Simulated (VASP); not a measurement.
All values below come from PBE GGA, VASP's PBE PAW potentials (set 64) (plane waves; VASP).

A VASP calculation is set up with these files.

### INCAR
```
GGA = PE   ! PBE
LWAVE = F
PREC = Accurate
ISIF = 2   ! forces and stress, cell fixed
SIGMA = 0.02   ! width (eV)
LASPH = T   ! aspherical one-centre terms
SYSTEM = KF
EDIFF = 1E-6
ISMEAR = -1   ! Fermi-Dirac
LCHARG = F
ALGO = Normal   ! blocked Davidson
ENCUT = 400   ! plane-wave cut-off (eV)
NELM = 100   ! most electronic steps
LREAL = F   ! projection in real space or not
```

File POSCAR:
```
KF
1
    0.0000000000     2.6233720000     2.6233720000
    2.6233720000     0.0000000000     2.6233720000
    2.6233720000     2.6233720000     0.0000000000
K F
1 1
Direct
 -0.0105370000   0.0158240000   0.0078690000
  0.5105370000   0.4841760000   0.4921310000
```

### KPOINTS
```
Automatic mesh
0
gamma
6 6 6
```

POTCAR, in this order: K_sv F (PBE.64 set). Program: vasp_std.

The resulting files:

**OUTCAR**
```
 ion  position               nearest neighbor table
   1  0.989  0.016  0.008-   2 2.50   2 2.60   2 2.61   2 2.64   2 2.65   2 2.75
   2  0.511  0.484  0.492-   1 2.50   1 2.60   1 2.61   1 2.64   1 2.65   1 2.75
  LATTYP: Found a face centered cubic cell.
 ALAT       =     5.2467440000
 Subroutine PRICEL returns:
 Original cell was already a primitive cell.
 Subroutine GETGRP returns: Found  1 space group operations
The static configuration has the point symmetry C_1 .
The dynamic configuration has the point symmetry C_1 .
 Subroutine INISYM returns: Found  1 space group operations
 Subroutine IBZKPT returns following result:
 Found    112 irreducible k-points:

 Following reciprocal coordinates:
            Coordinates               Weight
  0.000000  0.000000  0.000000      1.000000
  0.166667  0.000000  0.000000      2.000000
  0.000000  0.166667  0.000000      2.000000
  0.000000  0.000000  0.166667      2.000000
  0.166667  0.166667  0.166667      2.000000
  0.333333  0.000000  0.000000      2.000000
  0.000000  0.333333  0.000000      2.000000
  0.000000  0.000000  0.333333      2.000000
  0.333333  0.333333  0.333333      2.000000
  0.500000  0.000000  0.000000      1.000000
  0.000000  0.500000  0.000000      1.000000
  0.000000  0.000000  0.500000      1.000000
  0.500000  0.500000  0.500000      1.000000
  0.166667  0.166667  0.000000      2.000000
  0.000000  0.166667  0.166667      2.000000
  0.166667  0.000000  0.166667      2.000000
  0.333333  0.166667  0.000000      2.000000
  0.000000  0.333333  0.166667      2.000000
  0.166667  0.000000  0.333333      2.000000
  0.166667  0.166667 -0.166667      2.000000
  0.333333  0.166667  0.333333      2.000000
  0.166667  0.333333  0.000000      2.000000
  0.166667 -0.166667 -0.166667      2.000000
  0.333333  0.333333  0.166667      2.000000
...
```

**OSZICAR**
```
       N       E                     dE             d eps       ncg     rms          rms(c)
DAV:   1     0.936099596528E+02    0.93610E+02   -0.73466E+03  2688   0.106E+03
DAV:   2    -0.570408752052E+01   -0.99314E+02   -0.93646E+02  3368   0.300E+02
DAV:   3    -0.933792790461E+01   -0.36338E+01   -0.36214E+01  3500   0.541E+01
DAV:   4    -0.946400537166E+01   -0.12608E+00   -0.12602E+00  4024   0.894E+00
DAV:   5    -0.946557238326E+01   -0.15670E-02   -0.15670E-02  3508   0.102E+00    0.623E+00
DAV:   6    -0.828439203979E+01    0.11812E+01   -0.39281E+00  3016   0.182E+01    0.416E+00
DAV:   7    -0.825796521288E+01    0.26427E-01   -0.11763E-01  3760   0.301E+00    0.257E+00
DAV:   8    -0.825363226537E+01    0.43329E-02   -0.50846E-02  2904   0.263E+00    0.202E-01
DAV:   9    -0.825497083803E+01   -0.13386E-02   -0.65789E-03  3688   0.656E-01    0.119E-01
DAV:  10    -0.825559014896E+01   -0.61931E-03   -0.11291E-03  2996   0.342E-01    0.567E-02
DAV:  11    -0.825564597911E+01   -0.55830E-04   -0.42766E-04  3040   0.172E-01    0.210E-02
DAV:  12    -0.825563605522E+01    0.99239E-05   -0.66999E-05  3344   0.699E-02    0.595E-03
DAV:  13    -0.825563586616E+01    0.18905E-06   -0.45583E-06  2992   0.211E-02
   1 F= -.82556359E+01 E0= -.82556359E+01  d E =-.597935E-11
```

OUTCAR:
```
------------------------ aborting loop because EDIFF is reached ----------------------------------------
  FORCE on cell =-STRESS in cart. coord.  units (eV):
  Direction    XX          YY          ZZ          XY          YZ          ZX
  --------------------------------------------------------------------------------------
  Total       -0.0582078     -0.3022112     -0.2930308      0.0073253      0.0015407     -0.0143233
  in kB       -2.5827471    -13.4094675    -13.0021222      0.3250332      0.0683607     -0.6355416
  external PRESSURE =      -9.6647789 kB  Pullay stress =       0.0000000 kB
  volume of cell :       36.11
      direct lattice vectors                 reciprocal lattice vectors
     0.000000000  2.623372000  2.623372000    -0.190594395  0.190594395  0.190594395
     2.623372000  0.000000000  2.623372000     0.190594395 -0.190594395  0.190594395
     2.623372000  2.623372000  0.000000000     0.190594395  0.190594395 -0.190594395
  FREE ENERGIE OF THE ION-ELECTRON SYSTEM (eV)
  ---------------------------------------------------
  free  energy   TOTEN  =        -8.2556358662 eV

  energy  without entropy=       -8.2556358662  energy(sigma->0) =       -8.25563587
```
(Selected blocks of OUTCAR.)

OUTCAR:
```
 val. band max:       -2.6805892305   @ k =   0.0000   0.0000   0.0000

 cond. band min:       3.8070445753   @ k =   0.0000   0.0000   0.0000


 Fermi energy:        -2.2309904034

 k-point     1 :       0.0000    0.0000    0.0000
  band No.  band energies     occupation
      1     -28.6362      2.00000
      2     -21.3522      2.00000
      3     -11.8421      2.00000
      4     -11.8393      2.00000
      5     -11.8389      2.00000
      6      -2.6897      2.00000
      7      -2.6894      2.00000
      8      -2.6806      2.00000
      9       3.8070      0.00000
     10       8.1865      0.00000
     11       8.2132      0.00000
     12       8.2173      0.00000

 k-point     2 :       0.1667    0.0000    0.0000
  band No.  band energies     occupation
      1     -28.6056      2.00000
      2     -21.3835      2.00000
      3     -11.9196      2.00000
      4     -11.8508      2.00000
      5     -11.8489      2.00000
      6      -2.9421      2.00000
      7      -2.7863      2.00000
      8      -2.7749      2.00000
      9       4.5813      0.00000
     10       7.8039      0.00000
     11       8.5708      0.00000
     12       8.5873      0.00000

 k-point     3 :       0.0000    0.1667    0.0000
  band No.  band energies     occupation
      1     -28.6058      2.00000
      2     -21.3829      2.00000
      3     -11.9186      2.00000
      4     -11.8514      2.00000
      5     -11.8497      2.00000
      6      -2.9413      2.00000
      7      -2.7876      2.00000
      8      -2.7777      2.00000
      9       4.5824      0.00000
     10       7.8187      0.00000
     11       8.5702      0.00000
     12       8.5874      0.00000

 k-point     4 :       0.0000    0.0000    0.1667
  band No.  band energies     occupation
      1     -28.6055      2.00000
      2     -21.3837      2.00000
      3     -11.9200      2.00000
      4     -11.8501      2.00000
      5     -11.8491      2.00000
      6      -2.9423      2.00000
...
```

At this cut-off the stress carries a Pulay error, which pulls relaxed volumes low.

The structure is a typed KF crystal. The cell was not relaxed at this level, atoms are displaced from their ideal sites.
